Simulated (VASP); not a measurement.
**KP2: equation of state with PBE**

KP2:

```
CELL_PARAMETERS angstrom
3.81147 0.00000 0.00000
-1.90574 3.30083 0.00000
0.00000 0.00000 5.52086
ATOMIC_POSITIONS crystal
K 0.00000 0.00000 0.50000
P 0.33333 0.66667 0.92868
P 0.66667 0.33333 0.07132
```

The cell was built by a generator and needn't be a form met in nature.

- Program: VASP 6.6.1
- Task: equation of state
- Functional: PBE
- Potentials or basis: VASP PAW PBE potentials, release 64 (K_sv, P)
- Cutoff: 520 eV
- k mesh: 8 × 8 × 5
- Occupations: fermi-dirac, width 0.05 eV
- Spin: no spin polarisation
- Further INCAR settings: ALGO = Normal; EDIFF = 1e-07; NBANDS = 16

* Equilibrium volume: 24.74 Å³/atom (rough: see the caveat)
* Bulk modulus at fixed shape and positions: 35 GPa (rough)

Energy against volume, from the lowest point:
```csv
volume (Å³/atom),energy (meV/atom)
21.764,46.64
22.227,32.18
22.690,20.73
23.153,12.00
23.616,5.76
24.079,1.80
24.542,0.00
```

All runs of the series together: 13 min on 1 thread of AMD EPYC 7R13 Processor (Zen 3), with other jobs on the host.

Caveat: the minimum lies near or beyond the end of the volumes run; the cell was scaled at fixed shape and fractional positions, which overstates the stiffness of a crystal with free parameters, most of all of layers and chains.
